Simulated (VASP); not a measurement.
# Ti5B7N12 in VASP: further runs

The runs below take Ti5B7N12 through single point, molecular dynamics, with PBE.

Program: VASP 6.6.1. These are calculated values, not measurements. Logs are shortened: lines on timing, memory, paths and dates and some standing lists are left out, and cuts for length are marked.

### 1 The cell of the first run

The cell holds a disordered packing, 24 atoms: a = 6.067 Å, b = 6.189 Å, c = 6.166 Å, α = 90.90°, β = 87.36°, γ = 92.70°.

### 2 Single point, PBE

Contents of INCAR:

```
SYSTEM = Ti5B7N12
ALGO = Normal
EDIFF = 1E-6
ENCUT = 520
GGA = PE
GGA_COMPAT = .False.
ISIF = 2
ISMEAR = -1
ISYM = 0
LASPH = .True.
LCHARG = .False.
LREAL = .False.
LWAVE = .False.
NBANDS = 88
NELM = 120
PREC = Accurate
SIGMA = 0.2482
```

Contents of KPOINTS:

```
Automatic mesh
0
Gamma
  1 1 1
  0.25 0.25 0.25
```

Contents of POSCAR:

```
Ti5B7N12
1.0
    6.0637790000     -0.1437410000      0.1403350000
   -0.1437410000      6.1871700000     -0.0470690000
    0.1403350000     -0.0470690000      6.1640550000
Ti N B
5 12 7
Direct
    0.1368703517      0.2879052108      0.3206272023
    0.6667501365      0.3415413716      0.5499627486
    0.4697003480      0.6931122320      0.4030893140
    0.2021002671      0.5894671565      0.8004506593
    0.5980370489      0.3884469254      0.1260430478
    0.7451373599      0.7696230672      0.5754310331
    0.5569682685      0.7756428870      0.0957365879
    0.2481782817      0.3079964509      1.0533898523
    0.4565905037      0.4855255580      0.6721916943
    0.4684577881      0.2149614783      0.3412568509
    0.8892164976      0.4678180970      0.8100496399
    0.3038045994      0.9292281912      0.8642123445
    0.7328022072      0.0834825806      0.9430664788
    0.8451809027      0.4760411739      0.3155266006
    0.1581584197      0.6087412507      0.4975834382
    0.9701962570      0.1258666993      0.5533724031
   -0.0250607466      0.9429265496      0.2090785221
    0.6965514858      0.6273489495      0.7789966402
   -0.0799988291      0.6989733956      0.4170332053
    0.7610649011      0.9241081443      0.1273015577
    0.8397784168      0.9578206613      0.5305545386
    0.2041939270      0.1216143404      0.9226573596
    0.9373195000      1.2086556191      0.8446864084
    0.5407354725      0.9495009781      0.9180162976
```

Potentials or basis: VASP PAW PBE potentials, release 64 (Ti_sv, N, B).

Run with:

```
$ cat potpaw_PBE.64/Ti_sv/POTCAR potpaw_PBE.64/N/POTCAR potpaw_PBE.64/B/POTCAR > POTCAR
$ mpirun -np 1 vasp_std > vasp.out
```

OUTCAR:

```text
SYSTEM = Ti5B7N12
   EDIFF = 1E-6
   ENCUT = 520
   GGA = PE
   ISIF = 2
   ISMEAR = -1
   ISYM = 0
   LASPH = .True.
   LREAL = .False.
   NELM = 120
   PREC = Accurate

 ion  position               nearest neighbor table
   1  0.137  0.288  0.321-   8 1.76  16 1.98  10 2.09  14 2.17  15 2.25
   2  0.667  0.342  0.550-   9 1.73  10 1.93  14 1.94  11 2.25  18 2.25  16 2.33   5 2.69   3 2.72

   3  0.470  0.693  0.403-  15 2.00   7 2.01   6 2.05   9 2.11   5 2.64   2 2.72
   4  0.202  0.589  0.800-   9 1.84  15 1.90  11 2.01  12 2.20
   5  0.598  0.388  0.126-  10 1.84  14 1.99   8 2.22  13 2.34   3 2.64   2 2.69
   6  0.745  0.770  0.575-  21 1.30  19 1.49  18 1.55   3 2.05
   7  0.557  0.776  0.096-  20 1.52  24 1.56   3 2.01
   8  0.248  0.308  0.053-  22 1.42   1 1.76   5 2.22
   9  0.457  0.486  0.672-   2 1.73  18 1.81   4 1.84   3 2.11
  10  0.468  0.215  0.341-   5 1.84   2 1.93   1 2.09
  11  0.889  0.468  0.810-  18 1.59  23 1.66   4 2.01   2 2.25
  12  0.304  0.929  0.864-  22 1.40  24 1.49   4 2.20
  13  0.733  0.083  0.943-  24 1.41  20 1.54  23 1.54   5 2.34
  14  0.845  0.476  0.316-  19 1.56   2 1.94   5 1.99   1 2.17
  15  0.158  0.609  0.498-  19 1.67   4 1.90   3 2.00   1 2.25
  16  0.970  0.126  0.553-  21 1.29  23 1.86   1 1.98   2 2.33
  17  0.975  0.943  0.209-  20 1.41
  18  0.697  0.627  0.779-   6 1.55  11 1.59   9 1.81   2 2.25
  19  0.920  0.699  0.417-   6 1.49  14 1.56  15 1.67  21 1.82
  20  0.761  0.924  0.127-  17 1.41   7 1.52  13 1.54  24 1.91
  21  0.840  0.958  0.531-  16 1.29   6 1.30  19 1.82
  22  0.204  0.122  0.923-  12 1.40   8 1.42  23 1.82
  23  0.937  0.209  0.845-  13 1.54  11 1.66  22 1.82  16 1.86
  24  0.541  0.950  0.918-  13 1.41  12 1.49   7 1.56  20 1.91

IMPORTANT INFORMATION: All symmetrisations will be switched off!
NOSYMM: (Re-)initialisation of all symmetry stuff for point group C_1.

----------------------------------------------------------------------------------------

                                     Primitive cell

  volume of cell :     231.0000

  direct lattice vectors                    reciprocal lattice vectors
     6.063779000 -0.143741000  0.140335000     0.165090219  0.003807022 -0.003729484
    -0.143741000  6.187170000 -0.047069000     0.003807022  0.161721962  0.001148243
     0.140335000 -0.047069000  6.164055000    -0.003729484  0.001148243  0.162324545

  length of vectors
     6.067105665  6.189018466  6.165831935     0.165176217  0.161770841  0.162371443

  position of ions in fractional coordinates (direct lattice)
     0.136870352  0.287905211  0.320627202
     0.666750136  0.341541372  0.549962749
     0.469700348  0.693112232  0.403089314
     0.202100267  0.589467156  0.800450659
     0.598037049  0.388446925  0.126043048
     0.745137360  0.769623067  0.575431033
[... 16 lines left out ...]
     0.937319500  0.208655619  0.844686408
     0.540735473  0.949500978  0.918016298

  ion indices of the primitive-cell ions
   primitive index   ion index
                 1           1
                 2           2
                 3           3
                 4           4
                 5           5
                 6           6
[... 16 lines left out ...]
                23          23
                24          24

----------------------------------------------------------------------------------------

 KPOINTS: Automatic mesh

Automatic generation of k-mesh.
 Grid dimensions read from file:
 generate k-points for:    1    1    1

 Generating k-lattice:

  Cartesian coordinates                     Fractional coordinates (reciprocal lattice)
     0.165090219  0.003807022 -0.003729484     1.000000000 -0.000000000  0.000000000
     0.003807022  0.161721962  0.001148243    -0.000000000  1.000000000 -0.000000000
    -0.003729484  0.001148243  0.162324545     0.000000000 -0.000000000  1.000000000

  Length of vectors
     0.165176217  0.161770841  0.162371443

  Shift w.r.t. Gamma in fractional coordinates (k-lattice)
     0.250000000  0.250000000  0.250000000

 Subroutine IBZKPT returns following result:
 ===========================================

 Found      1 irreducible k-points:

 Following reciprocal coordinates:
            Coordinates               Weight
  0.250000  0.250000  0.250000      2.000000
   k-points           NKPTS =      1   k-points in BZ     NKDIM =      1   number of bands    NBANDS=     88
   number of dos      NEDOS =    301   number of ions     NIONS =     24
   total plane-waves  NPLWV = 110592
   dimension x,y,z NGX =    48 NGY =   48 NGZ =   48
   dimension x,y,z NGXF=    96 NGYF=   96 NGZF=   96
   ions per type =               5  12   7
   NGX,Y,Z   is equivalent  to a cutoff of  13.15, 12.89, 12.94 a.u.
   NGXF,Y,Z  is equivalent  to a cutoff of  26.31, 25.79, 25.88 a.u.
 SYSTEM =  Ti5B7N12
   PREC   = accura    normal or accurate (medium, high low for compatibility)
   ISTART =      0    job   : 0-new  1-cont  2-samecut
   ICHARG =      2    charge: 1-file 2-atom 10-const
   ISPIN  =      1    spin polarized calculation?
   LNONCOLLINEAR =      F non collinear calculations
   LSORBIT =      F    spin-orbit coupling
   LASPH  =      T    aspherical Exc in radial PAW
   ENCUT  =  520.0 eV  38.22 Ry    6.18 a.u.  11.28 11.51 11.46*2*pi/ulx,y,z
   NELM   =    120;   NELMIN=  2; NELMDL= -5     # of ELM steps
   EDIFF  = 0.1E-05   stopping-criterion for ELM
   LREAL  =      F    real-space projection
   EDIFFG = 0.1E-04   stopping-criterion for IOM
   NSW    =      0    number of steps for IOM
   IBRION =     -1    ionic relax: 0-MD 1-quasi-New 2-CG
   NFREE  =      0    steps in history (QN), initial steepest desc. (CG)
   ISIF   =      2    stress and relaxation
   ISYM   =      0    0-nonsym 1-usesym 2-fastsym
   POTIM  = 0.5000    time-step for ionic-motion
   TEBEG  =    0.0;   TEEND  =   0.0 temperature during run
   PSTRESS=    0.0 pullay stress
   NELECT =     141.0000    total number of electrons
   NUPDOWN=      -1.0000    fix difference up-down
   EMIN   =  10.00;   EMAX   =-10.00  energy-range for DOS
   EFERMI =   0.00;   METHOD = LEGACY
   ISMEAR =    -1;   SIGMA  =   0.25  broadening in eV -4-tet -1-fermi 0-gaus
   EFERMI_NEDOS =   21; number of points for ismear=-14 and -15
   IALGO  =     38    algorithm
   IMIX   =      4    mixing-type and parameters
     AMIX     =   0.40;   BMIX     =  1.00
     AMIX_MAG =   1.60;   BMIX_MAG =  1.00
  volume/ion in A,a.u.               =       9.63        64.95
  Fermi-wavevector in a.u.,A,eV,Ry     =   1.388707  2.624275 26.238922  1.928506
  Thomas-Fermi vector in A             =   2.512807
   LORBIT       =      0    0 simple, 1 ext, 2 COOP (PROOUT), +10 PAW based schemes
   GGA     = PE    functional components
   LHFCALC =     F    Hartree Fock is set to
   AEXX    =    0.0000 exact exchange contribution
   IVDW    =     0    specifies the selected vdW correction
   LEPSILON=     F    determine dielectric tensor
   LRPA    =     F    only Hartree local field effects (RPA)
 non-spin polarized calculation
  energy-cutoff  :      520.00
  volume of cell :      231.00
 maximum number of plane-waves:      6222
 NGX is ok and might be reduce to    48
   NGX = 23   NGY = 23   NGZ = 23

 number of electron     140.9999999 magnetization

 Free energy of the ion-electron system (eV)
  ---------------------------------------------------
  ext. energy  EPLUGINS =         0.00000000
  ---------------------------------------------------
  free energy    TOTEN  =      -195.71343997 eV

  energy without entropy =     -194.36472643  energy(sigma->0) =     -195.03908320

 E-fermi :   6.9551     XC(G=0): -11.2248

 val. band max:        6.6749148126   @ k =   0.2500   0.2500   0.2500
 cond. band min:       7.0001252558   @ k =   0.2500   0.2500   0.2500
 fundamental gap:      0.3252104431
 Fermi energy:         6.9551129146

 k-point     1 :       0.2500    0.2500    0.2500
  band No.  band energies     occupation
      1     -50.9511      2.00000
      2     -50.6583      2.00000
      3     -50.6396      2.00000
      4     -50.5409      2.00000
      5     -50.1709      2.00000
      6     -27.3735      2.00000
[... 74 lines left out ...]
     81       8.7675      0.00135
     82       8.9609      0.00062
 [bands above 82 left out]

------------------------ aborting loop because EDIFF is reached ----------------------------------------

  FORCE on cell =-STRESS in cart. coord.  units (eV):
  Direction    XX          YY          ZZ          XY          YZ          ZX
  --------------------------------------------------------------------------------------
  -------------------------------------------------------------------------------------
  Total        7.0388681      8.3077691     27.3112028     -1.5413723      5.6368055      1.0341455
  in kB       48.8204108     57.6212957    189.4259301    -10.6907005     39.0959395      7.1726598
  external PRESSURE =      98.6225455 kB  Pullay stress =       0.0000000 kB

 VOLUME and BASIS-vectors are now :
 -----------------------------------------------------------------------------
  energy-cutoff  :      520.00
  volume of cell :      231.00
      direct lattice vectors                 reciprocal lattice vectors
     6.063779000 -0.143741000  0.140335000     0.165090219  0.003807022 -0.003729484
    -0.143741000  6.187170000 -0.047069000     0.003807022  0.161721962  0.001148243
     0.140335000 -0.047069000  6.164055000    -0.003729484  0.001148243  0.162324545

 POSITION                                       TOTAL-FORCE (eV/Angst)
 -----------------------------------------------------------------------------------
      0.83356      1.74655      1.98202        -0.015374      0.449420      2.911695
      4.07111      1.99145      3.46749         3.471065     -5.840020     -1.921463
      2.80510      4.20191      2.51796        -2.553974      1.156352     -0.423430
      1.25309      3.58041      4.93464        -0.975784      2.073938      1.809887
      3.58822      2.31149      0.84258        -0.212996     -0.025159     -2.105393
      4.48847      4.62760      3.61533        -1.764064     -2.682845      3.372425
[... 16 lines left out ...]
      5.77225      1.11650      5.32841        -0.703168     -0.246997     -2.327934
      3.27125      5.75379      5.68990        -3.853241     -2.322619      0.934742
 -----------------------------------------------------------------------------------
    total drift:                               -0.000809      0.000179      0.000887

  FREE ENERGIE OF THE ION-ELECTRON SYSTEM (eV)
  ---------------------------------------------------
  free  energy   TOTEN  =      -195.7134399696 eV

  energy  without entropy=     -194.3647264284  energy(sigma->0) =     -195.03908320
```

Run time: 84 s. Hardware: 1 thread of Intel Xeon 8259CL, shared host; peak memory 0.32 GiB.

Results:

| Item | Value |
| --- | --- |
| Free energy | -195.7134 eV |
| Pressure | 9.9 GPa |
| Largest force | 7.060 eV/Å |
| Band gap on the k mesh | zero (an odd number of electrons rules out a gap without spin polarisation) |

Forces in eV/Å, atoms in the order of the input:
```
Ti  -0.015  0.449  2.912
Ti   3.471 -5.840 -1.921
Ti  -2.554  1.156 -0.423
Ti  -0.976  2.074  1.810
Ti  -0.213 -0.025 -2.105
N   -1.764 -2.683  3.372
N    2.081 -0.101  0.402
N    1.769  2.432 -4.048
N    1.011  2.482  3.357
N    0.389 -1.023  2.034
N   -2.444  0.222  1.072
N    2.008  0.018 -1.404
N    0.019  1.390 -0.199
N   -0.550  1.596 -0.376
N   -1.031  1.774 -2.058
N    0.412  3.378  4.137
N   -1.823 -2.729  2.531
B    0.714 -2.188 -0.786
B    4.070 -3.740 -2.939
B    1.852  0.472 -0.836
B    1.077  3.032 -2.311
B   -2.946  0.423 -0.827
B   -0.703 -0.247 -2.328
B   -3.853 -2.323  0.935
```

Stress tensor (GPa, compression positive):
```
 4.88 -1.07  0.72
-1.07  5.76  3.91
 0.72  3.91 18.94
```

Levels at points of the mesh, in eV from the Fermi level:
```tsv
k point	band 66	band 67	band 68	band 69	band 70	band 71	band 72	band 73	band 74	band 75
(0.25, 0.25, 0.25)	-2.28	-2.10	-1.76	-0.63	-0.28	0.04	0.34	0.63	0.74	1.02
```

Caveat: the k points lie up to 1.04 Å⁻¹ apart, too coarse for converged energies and pressures of a metal; the atoms stand as in a frame of molecular dynamics.

(Part 1 of 4 ends here.)
